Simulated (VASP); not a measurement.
**TiSi2: Ti into a neighbouring Si vacancy**

Wanted: the minimum-energy path in TiSi2 for this move: Ti into a neighbouring Si vacancy. The start is a computed cell from the Materials Project.

Program: VASP 6.6.1. Level of theory: PBE; plane waves and PAW (Ti, Si). Results are calculated unless marked as measured.

## (1) The host crystal

The structure is orthorhombic, space group Fddd (No. 70). The conventional cell has a = 4.779 Å, b = 8.235 Å, c = 8.526 Å, α = 90.00°, β = 90.00°, γ = 90.00°. Ti has 10 Si at 2.55 to 2.78 Å nearest. Si has 5 Si at 2.52 to 2.79 Å and 5 Ti at 2.55 to 2.78 Å nearest. Farther neighbours are not listed.

## (2) Relax the host

First cell and atoms are relaxed at a raised cutoff, so that later runs start from this functional's own cell.

File INCAR:

```
SYSTEM = TiSi2
PREC = Accurate
ENCUT = 350
EDIFF = 1E-06
NELM = 120
ISMEAR = 0
SIGMA = 0.1
LREAL = .FALSE.
ALGO = Normal
GGA = PE
NBANDS = 18
LASPH = .TRUE.
LORBIT = 11
LWAVE = .FALSE.
LCHARG = .FALSE.
KPAR = 3
IBRION = 2
NSW = 40
ISIF = 3
EDIFFG = -0.02
POTIM = 0.4
```

File POSCAR:

```
TiSi2
1.0
    0.0000000000      4.1175163063      4.2628978354
    2.3895119538      0.0000000000      4.2628978354
    2.3895119538      4.1175163063      0.0000000000
Ti Si
2 4
Direct
    0.7500000000      0.7500000000      0.7500000000
    0.5000000000      0.5000000000      0.5000000000
    0.4125656100      0.0874343900      0.4125656100
    0.0874343900      0.4125656100      0.0874343900
    0.1625656100      0.8374343900      0.1625656100
    0.8374343900      0.1625656100      0.8374343900
```

File KPOINTS:

```
Automatic mesh
0
Gamma
5 5 5
0 0 0
```

Potentials, in the order of the species: Ti and Si (PBE family, release 64).

Started as:

```sh
$ mpirun -np 3 vasp_std
```

What it wrote:

```text
[banner, memory and clock lines left out]
running    3 mpi-ranks, on    1 nodes
 distrk:  each k-point on    1 cores,    3 groups
 distr:  one band on    1 cores,    1 groups

 POSCAR found type information on POSCAR TiSi
 POSCAR found :  2 types and       6 ions
 LDA part: xc-table for (Slater+PW92), standard interpolation
 POSCAR, INCAR and KPOINTS ok, starting setup
 FFT: planning ... GRIDC
 FFT: planning ... GRID_SOFT
 FFT: planning ... GRID
 WAVECAR not read
 entering main loop
       N       E                     dE             d eps       ncg     rms          rms(c)
DAV:   1     0.823988697801E+02    0.82399E+02   -0.68047E+03   972   0.843E+02
DAV:   2    -0.327469161053E+02   -0.11515E+03   -0.11224E+03   996   0.202E+02
DAV:   3    -0.438642576726E+02   -0.11117E+02   -0.10797E+02  1400   0.585E+01
DAV:   4    -0.440650865016E+02   -0.20083E+00   -0.19973E+00  1348   0.847E+00
DAV:   5    -0.440672741530E+02   -0.21877E-02   -0.21867E-02  1370   0.983E-01    0.246E+01
DAV:   6    -0.411670907542E+02    0.29002E+01   -0.33632E+01  1442   0.360E+01    0.680E+00
DAV:   7    -0.406677473247E+02    0.49934E+00   -0.72210E+00  1476   0.197E+01    0.747E+00
DAV:   8    -0.405102452639E+02    0.15750E+00   -0.12603E+00  1326   0.859E+00    0.163E+00
DAV:   9    -0.404973548467E+02    0.12890E-01   -0.12604E-01  1342   0.276E+00    0.421E-01
DAV:  10    -0.404967888762E+02    0.56597E-03   -0.80995E-03  1434   0.652E-01    0.167E-01
DAV:  11    -0.404965727148E+02    0.21616E-03   -0.14569E-03  1304   0.282E-01    0.505E-02
DAV:  12    -0.404965700856E+02    0.26292E-05   -0.34552E-05  1356   0.406E-02    0.785E-03
DAV:  13    -0.404965691399E+02    0.94568E-06   -0.37644E-06  1082   0.146E-02
   1 F= -.40496569E+02 E0= -.40490017E+02  d E =-.404966E+02
 curvature:   0.00 expect dE= 0.000E+00 dE for cont linesearch  0.000E+00
 trial: gam= 0.00000 g(F)=  0.147E-03 g(S)=  0.257E-01 ort = 0.000E+00 (trialstep = 0.100E+01)
 search vector abs. value=  0.258E-01
 bond charge predicted
       N       E                     dE             d eps       ncg     rms          rms(c)
DAV:   1    -0.405071837720E+02   -0.10614E-01   -0.35686E-01  1018   0.429E+00    0.990E-01
DAV:   2    -0.405040649103E+02    0.31189E-02   -0.89443E-03  1444   0.567E-01    0.630E-01
DAV:   3    -0.405025931918E+02    0.14717E-02   -0.70218E-03  1380   0.632E-01    0.113E-01
DAV:   4    -0.405021830103E+02    0.41018E-03   -0.22195E-03  1380   0.317E-01    0.454E-02
DAV:   5    -0.405021798959E+02    0.31144E-05   -0.37780E-05  1222   0.437E-02    0.360E-02
DAV:   6    -0.405021728827E+02    0.70132E-05   -0.94595E-06  1280   0.161E-02    0.836E-03
DAV:   7    -0.405021711752E+02    0.17075E-05   -0.36490E-06  1096   0.142E-02    0.338E-03
DAV:   8    -0.405021712987E+02   -0.12354E-06   -0.18555E-07   536   0.291E-03
   2 F= -.40502171E+02 E0= -.40494995E+02  d E =-.560216E-02
[...]
3 F= -.40504675E+02 E0= -.40497666E+02  d E =-.810597E-02
[...]
4 F= -.40504674E+02 E0= -.40497657E+02  d E =-.810490E-02
[...]
5 F= -.40505076E+02 E0= -.40498033E+02  d E =-.401719E-03
[...]
6 F= -.40505203E+02 E0= -.40498170E+02  d E =-.529175E-03
 curvature:  -0.93 expect dE=-0.211E-03 dE for cont linesearch -0.255E-08
 trial: gam= 0.36327 g(F)=  0.125E-03 g(S)=  0.101E-03 ort = 0.129E-05 (trialstep = 0.110E+01)
 search vector abs. value=  0.307E-03
 bond charge predicted
       N       E                     dE             d eps       ncg     rms          rms(c)
DAV:   1    -0.405053975028E+02   -0.19427E-03   -0.40587E-03   984   0.333E-01    0.235E-02
DAV:   2    -0.405054076910E+02   -0.10188E-04   -0.28647E-04  1376   0.133E-01    0.259E-02
DAV:   3    -0.405054028722E+02    0.48188E-05   -0.23245E-05  1314   0.367E-02    0.121E-02
DAV:   4    -0.405054012158E+02    0.16565E-05   -0.99297E-06  1248   0.156E-02    0.213E-03
DAV:   5    -0.405054010919E+02    0.12388E-06   -0.83823E-07   508   0.649E-03
   7 F= -.40505401E+02 E0= -.40498419E+02  d E =-.197873E-03
 trial-energy change:   -0.000198  1 .order   -0.000196   -0.000250   -0.000142
 step:   2.5426(harm=  2.5426)  dis= 0.00424  next Energy=   -40.505492 (dE=-0.288E-03)
 reached required accuracy - stopping structural energy minimisation
```

It took 36 s on 3 MPI ranks of Intel Xeon Platinum 8259CL at 2.50GHz (Skylake/Cascade Lake), shared host; peak memory 0.56 GiB; 1.8 min of CPU time.

Lines that name or quote the potential files are left out of all logs, and their timing lines are given in words.

OUTCAR, selected parts (step 2):

```text
ion  position               nearest neighbor table
   1  0.750  0.750  0.750-   6 2.55   5 2.55   6 2.55   5 2.55   3 2.74   3 2.74   4 2.74   4 2.74
                             3 2.78   4 2.78
   2  0.500  0.500  0.500-   4 2.55   3 2.55   4 2.55   3 2.55   5 2.74   5 2.74   6 2.74   6 2.74
                             5 2.78   6 2.78
   3  0.413  0.087  0.413-   6 2.52   6 2.52   2 2.55   2 2.55   4 2.68   1 2.74   1 2.74   1 2.78
                             4 2.79   4 2.79
   4  0.087  0.413  0.087-   5 2.52   5 2.52   2 2.55   2 2.55   3 2.68   1 2.74   1 2.74   1 2.78
                             3 2.79   3 2.79
   5  0.163  0.837  0.163-   4 2.52   4 2.52   1 2.55   1 2.55   6 2.68   2 2.74   2 2.74   2 2.78
                             6 2.79   6 2.79
   6  0.837  0.163  0.837-   3 2.52   3 2.52   1 2.55   1 2.55   5 2.68   2 2.74   2 2.74   2 2.78
                             5 2.79   5 2.79

  LATTYP: Found a face centered orthorhombic cell.
 ALAT       =     4.7790239076
 B/A-ratio  =     1.7231620456
 C/A-ratio  =     1.7840035613

 Subroutine GETGRP returns: Found  8 space group operations
 (whereof  4 operations were pure point group operations)

The static configuration has the point symmetry D_2 .
 The point group associated with its full space group is D_2h.

 Found     27 irreducible k-points:

   k-points           NKPTS =     27   k-points in BZ     NKDIM =     27   number of bands    NBANDS=     18

   dimension x,y,z NGX =    36 NGY =   30 NGZ =   30
   dimension x,y,z NGXF=    72 NGYF=   60 NGZF=   60

   ENCUT  =  350.0 eV  25.72 Ry    5.07 a.u.   9.04  7.45  7.26*2*pi/ulx,y,z

   NELECT =      24.0000    total number of electrons

 k-points in reciprocal lattice and weights: Automatic mesh
   0.00000000  0.00000000  0.00000000       0.008
   0.20000000 -0.00000000 -0.00000000       0.064
   0.40000000  0.00000000  0.00000000       0.064
   0.20000000  0.20000000  0.00000000       0.016
   0.40000000  0.20000000 -0.00000000       0.064
  -0.40000000  0.20000000  0.00000000       0.064
  -0.20000000  0.20000000  0.00000000       0.032
   0.40000000  0.40000000  0.00000000       0.016
  -0.40000000  0.40000000 -0.00000000       0.032
[...]
0.00000000  0.40000000  0.40000000       0.016
  -0.20000000  0.40000000  0.40000000       0.032

 average (electrostatic) potential at core
       1 -21.3944       2 -21.3944       3 -81.3896       4 -81.3896       5 -81.3896
       6 -81.3896

 E-fermi :   7.7953

 k-point     1 :       0.0000    0.0000    0.0000
  band No.  band energies     occupation
    ...
      9       5.6000      2.00000
     10       5.8478      2.00000
     11       6.1342      2.00000
     12       6.5869      2.00000
     13       6.9523      2.00000
     14       9.8573      0.00000
     15      10.9461      0.00000
     16      11.1060      0.00000
     17      11.2511      0.00000
     18      11.2652      0.00000

 k-point     2 :       0.2000   -0.0000   -0.0000
  band No.  band energies     occupation
    ...
      9       5.9795      2.00000
     10       6.0973      2.00000
     11       6.7435      2.00000
     12       6.7820      2.00000
     13       7.1645      2.00000
     14       9.4846      0.00000
     15      10.5892      0.00000
     16      10.6562      0.00000
     17      10.8115      0.00000
     18      10.8857      0.00000

 k-point     3 :       0.4000    0.0000    0.0000
  band No.  band energies     occupation
    ...
      8       5.7162      2.00000
      9       5.8412      2.00000
     10       6.7920      2.00000
     11       7.5806      1.99761
     12       7.8163      0.76649
     13       8.4852      0.00000
     14       9.0021      0.00000
     15       9.7807      0.00000
     16      10.2113      0.00000
     17      10.4535      0.00000
    ...

  Total        0.0584272      0.0383518     -0.0196527      0.0000000      0.0000000      0.0000000
  in kB        1.1043064      0.7248693     -0.3714471      0.0000000      0.0000000      0.0000000
  external PRESSURE =       0.4859096 kB  Pullay stress =       0.0000000 kB

  energy-cutoff  :      350.00
  volume of cell :       84.77
      direct lattice vectors                 reciprocal lattice vectors
     0.000000000  4.120374092  4.300626695    -0.209041373  0.121348205  0.116262125
     2.391871009  0.000000000  4.300626695     0.209041373 -0.121348205  0.116262125
     2.391871009  4.120374092  0.000000000     0.209041373  0.121348205 -0.116262125

 POSITION                                       TOTAL-FORCE (eV/Angst)
 -----------------------------------------------------------------------------------
      3.58781      6.18056      6.45094        -0.000000      0.000000      0.000000
      2.39187      4.12037      4.30063         0.000000     -0.000000     -0.000000
      1.19594      3.39441      2.15031         0.000000     -0.016939      0.000000
      1.19594      0.72597      2.15031         0.000000      0.016939      0.000000
      2.39187      1.33422      4.30063         0.000000     -0.016939     -0.000000
      2.39187      6.90653      4.30063         0.000000      0.016939     -0.000000
 -----------------------------------------------------------------------------------
    total drift:                               -0.000000      0.000000     -0.000000

  FREE ENERGIE OF THE ION-ELECTRON SYSTEM (eV)
  ---------------------------------------------------
  free  energy   TOTEN  =       -40.5054010919 eV

  energy  without entropy=      -40.4914367203  energy(sigma->0) =      -40.49841891

 reached required accuracy - stopping structural energy minimisation

 total charge
# of ion       s       p       d       tot
------------------------------------------
    1        0.426   0.689   2.729   3.843
    2        0.426   0.689   2.729   3.843
    3        0.770   0.856   0.000   1.625
    4        0.770   0.856   0.000   1.625
    5        0.770   0.856   0.000   1.625
    6        0.770   0.856   0.000   1.625
--------------------------------------------------
tot          3.930   4.801   5.458  14.188

[... 3 further parts left out ...]
```

The k-mesh is coarse for a metal. The data set Ti keeps the semicore shell frozen, which is cheaper and a little less accurate. The run keeps the 8 symmetry operations of its start, so it cannot find a distortion of lower symmetry.

Step by step:

```csv
step,energy less that of the first step (eV),largest force (eV/Å),pressure (GPa),volume (Å³)
1,0.0000,0.0308,1.84,83.88
2,-0.0056,0.0448,-1.18,85.45
3,-0.0081,0.0396,-0.12,84.88
4,-0.0081,0.0397,-0.15,84.90
5,-0.0085,0.0338,-0.06,84.83
6,-0.0086,0.0285,0.04,84.76
7,-0.0088,0.0169,0.05,84.77
```

```csv
"conventional cell, symmetrised",before,after,change
a (Å),4.779,4.784,+0.1 %
b (Å),8.235,8.241,+0.1 %
c (Å),8.526,8.601,+0.9 %
volume (Å³/atom),13.98,14.13,+1.1 %
```

The relaxed structure:

```cif
data_structure
_symmetry_space_group_name_H-M 'P 1'
_symmetry_Int_Tables_number 1
_cell_length_a 5.9559
_cell_length_b 4.9210
_cell_length_c 4.7643
_cell_angle_alpha 75.876
_cell_angle_beta 53.251
_cell_angle_gamma 50.873
_cell_volume 84.77
loop_
_atom_site_label
_atom_site_type_symbol
_atom_site_fract_x
_atom_site_fract_y
_atom_site_fract_z
_atom_site_occupancy
Ti1 Ti 0.75000 0.75000 0.75000 1
Ti2 Ti 0.50000 0.50000 0.50000 1
Si3 Si 0.41191 0.08809 0.41191 1
Si4 Si 0.08809 0.41191 0.08809 1
Si5 Si 0.16191 0.83809 0.16191 1
Si6 Si 0.83809 0.16191 0.83809 1
```

This step gave:

```yaml
electronic_cycles: 43
electrons: 24
free_energy_toten: -40.51 eV
energy_at_zero_smearing: -40.50 eV
fermi_energy: 7.795 eV
metallic: yes
```

The run ended after 7 ionic steps, 0.009 eV below its first step, once forces and stress met EDIFFG = -0.02.

(Part 1 of 4 ends here.)

[Lines on the potential files, build, host, timing and source positions are cut from VASP's logs without a mark.]

[Logs are printed without paths, hosts, clocks, repeated set-up lines and the standing remarks that a program may print on its own settings, such as how far it seeks lower states.]

[Hosts, paths, dates, database ids (printed as entryN), source tags and the programs' standing remarks are cut or masked in the printed files.]

[Runs that stopped without an error message from VASP are left out.]
